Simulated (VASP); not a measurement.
VASP input:

POSCAR:
```
SmMg3
1
    0.0000000000     3.6749600000     3.6749600000
    3.6749600000     0.0000000000     3.6749600000
    3.6749600000     3.6749600000     0.0000000000
Sm Mg
1 3
Direct
  0.0000000000   0.0000000000   0.0000000000
  0.5000000000   0.5000000000   0.5000000000
  0.7500000000   0.7500000000   0.7500000000
  0.2500000000   0.2500000000   0.2500000000
```

**KPOINTS**
```
Automatic mesh
0
Gamma
6 6 6
0 0 0
```

### INCAR
```
SYSTEM = SmMg3
PREC = Accurate
ENCUT = 520
EDIFF = 1E-6
NELM = 60
ALGO = Normal
LREAL = .FALSE.
LASPH = .TRUE.
ISMEAR = 1
SIGMA = 0.1
GGA = PE
LMAXMIX = 6
LWAVE = .FALSE.
LCHARG = .FALSE.
ISIF = 2
```

POTCAR, in this order: Mg Sm_3 (PBE.64 set). Program: vasp_std.

Problem. Does this input run properly? What does VASP do?

Solution. There is a fault: POTCAR lists the elements in another order than POSCAR. The run ends without an error. Against the sound run, the pressure rises by 11.86 GPa.

### standard output
```
 POSCAR found type information on POSCAR SmMg
 POSCAR found :  2 types and       4 ions
 Reading from existing POTCAR
 Reading from existing POTCAR
 WARNING: type information on POSCAR and POTCAR are incompatible
 POTCAR overwrites the type information in POSCAR
 typ   1 type information:  Sm Mg
 WARNING: type information on POSCAR and POTCAR are incompatible
 POTCAR overwrites the type information in POSCAR
 typ   2 type information:  Mg Sm
 LDA part: xc-table for (Slater+PW92), standard interpolation
 POSCAR, INCAR and KPOINTS ok, starting setup
 WAVECAR not read
 entering main loop
       N       E                     dE             d eps       ncg     rms          rms(c)
DAV:   1     0.331836225824E+03    0.33184E+03   -0.17608E+04   672   0.153E+03
DAV:   2    -0.416271675658E+01   -0.33600E+03   -0.33209E+03   732   0.407E+02
DAV:   3    -0.143555267002E+02   -0.10193E+02   -0.99092E+01   881   0.638E+01
DAV:   4    -0.146158295667E+02   -0.26030E+00   -0.25584E+00   801   0.785E+00
DAV:   5    -0.146241419689E+02   -0.83124E-02   -0.83086E-02   875   0.125E+00    0.787E+00
DAV:   6    -0.144596300929E+02    0.16451E+00   -0.36868E-01   823   0.352E+00    0.453E+00
DAV:   7    -0.144178977882E+02    0.41732E-01   -0.12117E-01   707   0.241E+00    0.965E-01
DAV:   8    -0.144172767117E+02    0.62108E-03   -0.55340E-03   856   0.526E-01    0.169E-01
DAV:   9    -0.144170545573E+02    0.22215E-03   -0.10087E-03   737   0.203E-01    0.272E-02
DAV:  10    -0.144170452495E+02    0.93078E-05   -0.72215E-05   792   0.649E-02    0.861E-03
DAV:  11    -0.144170465419E+02   -0.12924E-05   -0.55610E-06   791   0.218E-02    0.284E-03
DAV:  12    -0.144170455788E+02    0.96307E-06   -0.16586E-06   495   0.125E-02
   1 F= -.14417046E+02 E0= -.14417989E+02  d E =0.283025E-02
```

**OUTCAR**
```
------------------------ aborting loop because EDIFF is reached ----------------------------------------
  FORCE on cell =-STRESS in cart. coord.  units (eV):
  Direction    XX          YY          ZZ          XY          YZ          ZX
  --------------------------------------------------------------------------------------
  Total        7.5027563      7.5027563      7.5027563     -0.0000000      0.0000000     -0.0000000
  in kB      121.0998423    121.0998423    121.0998423     -0.0000000      0.0000000     -0.0000000
  external PRESSURE =     121.0998423 kB  Pullay stress =       0.0000000 kB
  volume of cell :       99.26
      direct lattice vectors                 reciprocal lattice vectors
     0.000000000  3.674960000  3.674960000    -0.136055903  0.136055903  0.136055903
     3.674960000  0.000000000  3.674960000     0.136055903 -0.136055903  0.136055903
     3.674960000  3.674960000  0.000000000     0.136055903  0.136055903 -0.136055903
 POSITION                                       TOTAL-FORCE (eV/Angst)
 -----------------------------------------------------------------------------------
      0.00000      0.00000      0.00000        -0.000000     -0.000000      0.000000
      3.67496      3.67496      3.67496        -0.000000     -0.000000      0.000000
      5.51244      5.51244      5.51244        -0.000000     -0.000000     -0.000000
      1.83748      1.83748      1.83748         0.000000      0.000000      0.000000
 -----------------------------------------------------------------------------------
    total drift:                               -0.000000     -0.000000      0.000000
  FREE ENERGIE OF THE ION-ELECTRON SYSTEM (eV)
  ---------------------------------------------------
  free  energy   TOTEN  =       -14.4170455788 eV

  energy  without entropy=      -14.4198758246  energy(sigma->0) =      -14.41798899
```
(Selected blocks of OUTCAR.)

To mend it, use POTCAR Sm_3 Mg of the PBE.64 set.

The mended run (PBE GGA, plane waves, VASP's PBE PAW potentials (set 64)) converges, and its OSZICAR ends with
```
   1 F= -.96045175E+01 E0= -.96033128E+01  d E =-.361396E-02
```

The structure comes from a computed database's SmMg3 entry (Fm-3m); how it stands against other phases isn't given here. The cell was not relaxed at this level. The electron count is odd and the run is not spin-polarised, which forces a metal. The 4f electrons are frozen in the core of the lanthanide potential, so 4f levels, which can set the real gap, and their magnetism are missing.
